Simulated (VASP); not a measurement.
The system is TaIn.

```
Ta In
1.0
     4.09751    0.00000    0.00000
    -2.04876    3.54855    0.00000
     0.00000    0.00000    3.18662
Ta In
1 1
Direct
  0.00000 0.00000 0.50000
  0.33333 0.66667 0.50000
```

The cell was built by a generator and needn't be a form met in nature.

| Item | Value |
| --- | --- |
| Program | VASP 6.6.1 |
| Task | relaxation of cell and atoms |
| Functional | PBE |
| Potentials or basis | VASP PAW PBE potentials, release 64 (Ta_pv, In_d) |
| Cutoff | 520 eV |
| k mesh | 6 × 6 × 6 |
| Occupations | gaussian, width 0.15 eV |
| Spin | no spin polarisation |

At the start: pressure 40.5 GPa; volume 23.17 Å³/atom.

Problem. How do energy, volume and symmetry change on relaxing?

Solution. Over 11 steps the energy falls by 1661.2 meV/atom and the volume is 28.73 Å³/atom (+24.0 %); space group P-6m2 (No. 187, to 0.05 Å).

The path:
| step | energy change (eV) | largest force (eV/Å) | pressure (GPa) | volume (Å³) |
| --- | --- | --- | --- | --- |
| 1 | 0.0000 | 0.0000 | 40.46 | 46.33 |
| 2 | -1.8448 | 0.0000 | -4.90 | 90.00 |
| 3 | -2.0706 | 0.0000 | -9.33 | 86.01 |
| 4 | -2.4462 | 0.0000 | -9.38 | 79.09 |
| 5 | -3.0139 | 0.0000 | -3.44 | 62.09 |
| 6 | -3.0204 | 0.0000 | -5.34 | 65.40 |
| 7 | -3.0291 | 0.0000 | -5.56 | 64.28 |
| 8 | -3.0272 | 0.0000 | -4.64 | 63.18 |
| 9 | -3.0294 | 0.0000 | -5.21 | 63.69 |
| 10 | -3.3179 | 0.0000 | 1.20 | 56.83 |
| 11 | -3.3224 | 0.0000 | 0.16 | 57.47 |

Final structure:
```
Ta In
1.0
     4.92558    0.00000    0.00000
    -2.46279    4.26568    0.00000
     0.00000    0.00000    2.73524
Ta In
1 1
Direct
  0.00000 0.00000 0.50000
  0.33333 0.66667 0.50000
```

Caveat: the volume moved by over 15 % at a fixed basis, so the end points are rough.

The PBE cell relaxation behind this (2 atoms in its input) took 35 s on one MPI rank of Intel Xeon 6975P-C (Granite Rapids). Launch command: `mpirun -np 1 vasp_std > vasp.out`. The host was shared, so the time is rough.
